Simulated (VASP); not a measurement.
Computed with PBEsol GGA, VASP's PBE PAW potentials (set 64) (plane waves; VASP).

VASP ran on this input.

### INCAR
```
LORBIT = 11   ! lm-projected
SYSTEM = GaIn3N4
LMAXMIX = 4
NEDOS = 601   ! DOS grid
LWAVE = .FALSE.
ISMEAR = -5
NELM = 100   ! most electronic steps
LREAL = .FALSE.   ! projection in real space or not
ALGO = Normal   ! blocked Davidson
ENCUT = 520   ! plane-wave cut-off (eV)
LASPH = .TRUE.   ! aspherical one-centre terms
PREC = Accurate
LEFG = .TRUE.
LCHARG = .TRUE.
GGA = PS
EDIFF = 1E-7   ! SCF stop (eV)
ISIF = 2
```

File KPOINTS:
```
Automatic mesh
0
Gamma
11 11 3
0 0 0
```

### POSCAR
```
GaIn3N4
1
    1.7241556043    -2.9863246557    -0.0000000000
    1.7241556043     2.9863246557     0.0000000000
    0.0000000000     0.0000000000    11.2345934878
In N Ga
3 4 1
Direct
  0.6666670000   0.3333330000   0.2593993404
  0.3333330000   0.6666670000   0.9999540768
  0.6666670000   0.3333330000   0.7407389339
  0.6666670000   0.3333330000   0.4532450474
  0.3333330000   0.6666670000   0.1915397951
  0.6666670000   0.3333330000   0.9323286024
  0.3333330000   0.6666670000   0.6741987679
  0.3333330000   0.6666670000   0.5025954359
```

POTCAR, in this order: In_d N Ga_d (PBE.64 set). Program: vasp_std.

The run wrote:

OUTCAR:
```
 ion  position               nearest neighbor table
   1  0.667  0.333  0.259-   5 2.13   5 2.13   5 2.13   4 2.18   8 3.38   8 3.38   8 3.38   2 3.53
                             2 3.53   2 3.53
   2  0.333  0.667  1.000-   6 2.13   6 2.13   6 2.13   5 2.15   3 3.53   3 3.53   3 3.53   1 3.53
                             1 3.53   1 3.53
   3  0.667  0.333  0.741-   7 2.13   7 2.13   7 2.13   6 2.15   8 3.33   8 3.33   8 3.33   2 3.53
                             2 3.53   2 3.53
   4  0.667  0.333  0.453-   8 2.07   8 2.07   8 2.07   1 2.18
   5  0.333  0.667  0.192-   1 2.13   1 2.13   1 2.13   2 2.15
   6  0.667  0.333  0.932-   2 2.13   2 2.13   2 2.13   3 2.15
   7  0.333  0.667  0.674-   8 1.93   3 2.13   3 2.13   3 2.13
   8  0.333  0.667  0.503-   7 1.93   4 2.07   4 2.07   4 2.07   3 3.33   3 3.33   3 3.33   1 3.38
                             1 3.38   1 3.38
  LATTYP: Found a hexagonal cell.
 ALAT       =     3.4483108179
 C/A-ratio  =     3.2579990845
 Subroutine PRICEL returns:
 Original cell was already a primitive cell.
 Subroutine GETGRP returns: Found  6 space group operations
The static configuration has the point symmetry C_3v.
The dynamic configuration has the point symmetry C_3v.
 Subroutine INISYM returns: Found  6 space group operations
 Subroutine IBZKPT returns following result:
 Found     42 irreducible k-points:

...
```

File OSZICAR:
```
       N       E                     dE             d eps       ncg     rms          rms(c)
DAV:   1     0.845597781195E+03    0.84560E+03   -0.34342E+04  3647   0.254E+03
DAV:   2     0.112483344147E+03   -0.73311E+03   -0.71470E+03  3660   0.623E+02
DAV:   3    -0.418588265738E+02   -0.15434E+03   -0.15106E+03  4204   0.253E+02
DAV:   4    -0.550691406208E+02   -0.13210E+02   -0.13097E+02  4674   0.733E+01
DAV:   5    -0.554174036709E+02   -0.34826E+00   -0.34716E+00  4760   0.134E+01    0.190E+01
DAV:   6    -0.472607770849E+02    0.81566E+01   -0.34758E+01  5967   0.606E+01    0.127E+01
DAV:   7    -0.475318281366E+02   -0.27105E+00   -0.45197E+00  3927   0.123E+01    0.461E+00
DAV:   8    -0.474508351884E+02    0.80993E-01   -0.42989E-01  5741   0.562E+00    0.240E+00
DAV:   9    -0.474240967296E+02    0.26738E-01   -0.11604E-01  5805   0.409E+00    0.607E-01
DAV:  10    -0.474201654119E+02    0.39313E-02   -0.15473E-02  5802   0.133E+00    0.355E-01
DAV:  11    -0.474200065524E+02    0.15886E-03   -0.64444E-03  5888   0.548E-01    0.207E-01
DAV:  12    -0.474201662162E+02   -0.15966E-03   -0.52747E-04  5819   0.190E-01    0.713E-02
DAV:  13    -0.474201854408E+02   -0.19225E-04   -0.85782E-05  4920   0.111E-01    0.370E-02
DAV:  14    -0.474201796739E+02    0.57669E-05   -0.35421E-05  5395   0.403E-02    0.176E-02
DAV:  15    -0.474201795934E+02    0.80522E-07   -0.49142E-06  4850   0.170E-02    0.100E-02
DAV:  16    -0.474201796730E+02   -0.79556E-07   -0.83266E-07  4570   0.846E-03
   1 F= -.47420180E+02 E0= -.47420180E+02  d E =0.000000E+00
```

### OUTCAR
```
------------------------ aborting loop because EDIFF is reached ----------------------------------------
  FORCE on cell =-STRESS in cart. coord.  units (eV):
  Direction    XX          YY          ZZ          XY          YZ          ZX
  --------------------------------------------------------------------------------------
  Total        0.0048447      0.0048447      0.0543551      0.0000000      0.0000000      0.0000000
  in kB        0.0670924      0.0670924      0.7527491      0.0000000      0.0000000      0.0000000
  external PRESSURE =       0.2956446 kB  Pullay stress =       0.0000000 kB
  volume of cell :      115.69
      direct lattice vectors                 reciprocal lattice vectors
     1.724155604 -2.986324656  0.000000000     0.289997027 -0.167429887  0.000000000
     1.724155604  2.986324656  0.000000000     0.289997027  0.167429887  0.000000000
     0.000000000  0.000000000 11.234593488     0.000000000  0.000000000  0.089010786
 POSITION                                       TOTAL-FORCE (eV/Angst)
 -----------------------------------------------------------------------------------
      1.72416     -0.99544      2.91425         0.000000      0.000000      0.018281
      1.72416      0.99544     11.23408         0.000000      0.000000      0.011629
      1.72416     -0.99544      8.32190         0.000000     -0.000000     -0.011666
      1.72416     -0.99544      5.09202         0.000000     -0.000000      0.005566
      1.72416      0.99544      2.15187        -0.000000     -0.000000     -0.010398
      1.72416     -0.99544     10.47433         0.000000      0.000000     -0.007614
      1.72416      0.99544      7.57435        -0.000000      0.000000      0.009596
      1.72416      0.99544      5.64646         0.000000      0.000000     -0.015394
 -----------------------------------------------------------------------------------
    total drift:                                0.000001     -0.000081     -0.000358
  FREE ENERGIE OF THE ION-ELECTRON SYSTEM (eV)
  ---------------------------------------------------
  free  energy   TOTEN  =       -47.4201796730 eV

  energy  without entropy=      -47.4201796730  energy(sigma->0) =      -47.42017967

 total charge

# of ion       s       p       d       tot
------------------------------------------
    1        0.768   0.819  10.011  11.597
    2        0.766   0.820  10.014  11.600
    3        0.762   0.823  10.016  11.601
    4        1.233   2.373   0.000   3.606
    5        1.237   2.413   0.000   3.651
    6        1.237   2.414   0.000   3.651
    7        1.232   2.452   0.000   3.684
    8        0.778   0.766  10.119  11.663
--------------------------------------------------
tot          8.013  12.880  40.159  61.053

 Electric field gradients after diagonalization (V/A^2)
 (convention: |V_zz| > |V_xx| > |V_yy|)
----------------------------------------------------------------------
 ion       V_xx      V_yy      V_zz     asymmetry (V_yy - V_xx)/ V_zz
----------------------------------------------------------------------
   1      -5.420    -5.418    10.838       0.000
   2      -6.252    -6.250    12.502       0.000
   3     -11.286   -11.284    22.570       0.000
   4       7.294     7.294   -14.588       0.000
   5      -4.283    -4.282     8.565       0.000
   6      -4.015    -4.015     8.030       0.000
   7      -2.985    -2.985     5.970       0.000
   8      18.880    18.875   -37.755       0.000
```
(Selected blocks of OUTCAR.)

**OUTCAR**
```
 val. band max:        6.2434780591   @ k =   0.0000   0.0000   0.0000

 cond. band min:       6.2434903960   @ k =   0.0000   0.0000   0.0000


 Fermi energy:         6.2451898824

 k-point     1 :       0.0000    0.0000    0.0000
  band No.  band energies     occupation
      1      -8.8440      2.00000
      2      -8.6451      2.00000
      3      -8.5882      2.00000
      4      -8.5276      2.00000
      5      -7.4402      2.00000
      6      -7.4402      2.00000
      7      -7.3120      2.00000
      8      -7.3120      2.00000
      9      -7.2746      2.00000
     10      -7.1174      2.00000
     11      -7.1174      2.00000
     12      -7.0667      2.00000
     13      -7.0667      2.00000
     14      -7.0181      2.00000
     15      -7.0181      2.00000
     16      -6.7605      2.00000
     17      -6.7605      2.00000
     18      -6.6953      2.00000
     19      -6.6953      2.00000
     20      -6.6340      2.00000
     21      -6.6340      2.00000
     22      -6.6284      2.00000
     23      -6.4927      2.00000
     24      -5.1759      2.00000
     25      -0.0353      2.00000
     26       2.4191      2.00000
     27       2.7106      2.00000
     28       5.0027      2.00000
     29       5.0027      2.00000
     30       5.6846      2.00000
     31       5.6846      2.00000
     32       5.8422      2.00000
     33       5.8422      2.00000
     34       6.0319      2.00000
     35       6.1875      2.00000
     36       6.2435      2.00000
     37       6.2435      0.00000
     38       8.5328      0.00000
     39       8.8854      0.00000
     40       9.2935      0.00000
     41      12.8594      0.00000
     42      13.0255      0.00000
     43      14.1620      0.00000

 k-point     2 :       0.0909   -0.0000    0.0000
  band No.  band energies     occupation
      1      -8.8243      2.00000
      2      -8.6414      2.00000
      3      -8.5831      2.00000
      4      -8.5176      2.00000
      5      -7.4316      2.00000
...
```

The valence and conduction bands touch at Γ, so PBEsol gives no gap here. Semilocal functionals underestimate gaps and close that of InN, though InN and GaN are both semiconductors, so this isn't evidence of a real metal. Unless said otherwise, spin-orbit coupling is left out, though it shifts the bands of the heavy elements here.

The structure was generated: GaIn3N4 was put into an ordered model structure (P3m1), which need not be its known phase. It was relaxed first.
